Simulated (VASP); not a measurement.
An input for the unnamed code (written as the equivalent of a VASP run, and not itself run):

Unnamed-code input:
```yaml
crystal:
  lattice:
    - [5.7487574, 0.0000000, 0.0000000]
    - [-2.8743787, 4.9785695, 0.0000000]
    - [0.0000000, 0.0000000, 5.2541725]
  atoms:
    - { symbol: Cs, position: [0.3333330, 0.6666670, 0.2708042] }
    - { symbol: Cs, position: [0.6666670, 0.3333330, 0.7291958] }
    - { symbol: Pt, position: [0.0000000, 0.0000000, 0.0000000] }
    - { symbol: C, position: [0.0000000, 0.0000000, 0.3787660] }
    - { symbol: C, position: [0.0000000, 0.0000000, 0.6212340] }
kpoints:
  mp_grid: { grid: [4, 4, 4] }
hamiltonian:
  xc: pbe
  pseudopotentials: { kind: paw }
scf:
  occupations: { method: gaussian, width: 0.05 }
  max_iter: 100
output: { forces: true, stress: true, eigenvalues: true }
```

Question: Translate this input to VASP (INCAR, KPOINTS, POSCAR, choice of POTCAR).

Answer: This is not unique; one that fits is 
POSCAR:
```
Cs2PtC2
1
    5.7487573568     0.0000000000     0.0000000000
   -2.8743786785     4.9785694712    -0.0000000000
   -0.0000000000    -0.0000000000     5.2541724775
Cs Pt C
2 1 2
Direct
  0.3333330000   0.6666670000   0.2708041777
  0.6666670000   0.3333330000   0.7291958223
  0.0000000000   0.0000000000   0.0000000000
  0.0000000000   0.0000000000   0.3787660267
  0.0000000000   0.0000000000   0.6212339733
```

KPOINTS:
```
Regular mesh
0
Gamma
 4 4 4
0 0 0
```

INCAR:
```
LCHARG = .TRUE.
LMAXMIX = 6   # l cut-off of mixed one-centre charges
LREAL = .FALSE.   # projection in real space or not
GGA = PE
ISMEAR = 0
NELM = 100
EDIFF = 1E-6   # SCF stop (eV)
LASPH = .TRUE.   # aspherical one-centre terms
SIGMA = 0.05   # width (eV)
SYSTEM = Cs2PtC2
ENCUT = 500   # plane-wave cut-off (eV)
PREC = Accurate
ALGO = Normal   # blocked Davidson
LWAVE = .FALSE.
```

POTCAR, in this order: Cs_sv Pt C (PBE.64 set). Program: vasp_std.

The two are equivalent in intent, not identical: each code has its own PAW files, so the cut-off isn't converted (ENCUT is set for VASP's; basis.ecutwfc is left out, and the unnamed code then takes the one that its files recommend); the unnamed code stops its SCF on the density residual and VASP on the energy change (EDIFF).

The structure comes from a computed database's Cs2PtC2 entry (P-3m1); how it stands against other phases isn't given here. It was relaxed first.
